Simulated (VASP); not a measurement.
Data:

```xyz
4
Lattice="2.0397 -3.5329 0.0000 2.0397 3.5329 0.0000 0.0000 0.0000 5.5961" Properties=species:S:1:pos:R:3 pbc="T T T"
Mn     0.0000     0.0000     2.7981
Mn     0.0000     0.0000     0.0000
Sb     2.0397     1.1776     1.3990
Sb     2.0397    -1.1776     4.1971
```
Starting moments (μB, in the order of the record's atoms Mn Mn Sb Sb): 3.2 3.2 -0.1 -0.1.

The numbers are results of PBE GGA, VASP's PBE PAW potentials (set 64) (plane waves; VASP), not measurements. Settings: 480 eV cut-off, 12×12×8 Γ-centred mesh, first-order Methfessel-Paxton smearing of 0.10 eV, potentials Mn_pv Sb.

Each row applies one change to this cell, which was relaxed at other settings and keeps the small stress of the first row; at a fixed cut-off the stress holds a Pulay part, so it need not integrate to ΔE exactly. Stress is in GPa, positive when the cell is compressed.

```tsv
change	ΔE (meV/atom)	σxx	σyy	σzz	largest shear component, with its sign (GPa)	largest force (eV/Å)	moment (μB)
none	0.0	0.47	0.47	0.13	0.00	0.000	6.33
isotropic strain of +0.5 %	-0.1	-0.35	-0.35	-0.67	0.00	0.000	6.45
isotropic strain of -0.5 %	1.6	1.34	1.34	1.04	0.00	0.000	6.22
isotropic strain of +1.0 %	1.3	-1.19	-1.19	-1.48	0.00	0.000	6.54
isotropic strain of -1.0 %	5.0	2.26	2.26	2.09	0.00	0.000	6.11
isotropic strain of +1.5 %	4.3	-2.04	-2.04	-2.30	0.00	0.000	6.62
isotropic strain of -1.5 %	10.3	3.31	3.31	3.31	0.00	0.000	6.01
isotropic strain of +2.0 %	9.0	-2.83	-2.83	-3.07	0.00	0.000	6.69
isotropic strain of -2.0 %	17.8	4.53	4.53	4.62	0.00	0.000	5.91
isotropic strain of +2.5 %	15.2	-3.57	-3.57	-3.78	0.00	0.000	6.76
isotropic strain of -2.5 %	27.2	5.50	5.50	5.56	0.00	0.000	5.73
isotropic strain of +3.0 %	23.0	-4.30	-4.30	-4.48	0.00	0.000	6.81
isotropic strain of -3.0 %	38.0	6.52	6.52	6.49	0.00	0.000	5.54
```

Failed runs are left out, and for metals the shear rows, which the mesh's noise covers.

The compound is MnSb in the NiAs type structure. The spin order is the one that the start imposed; others were not tried in this run.
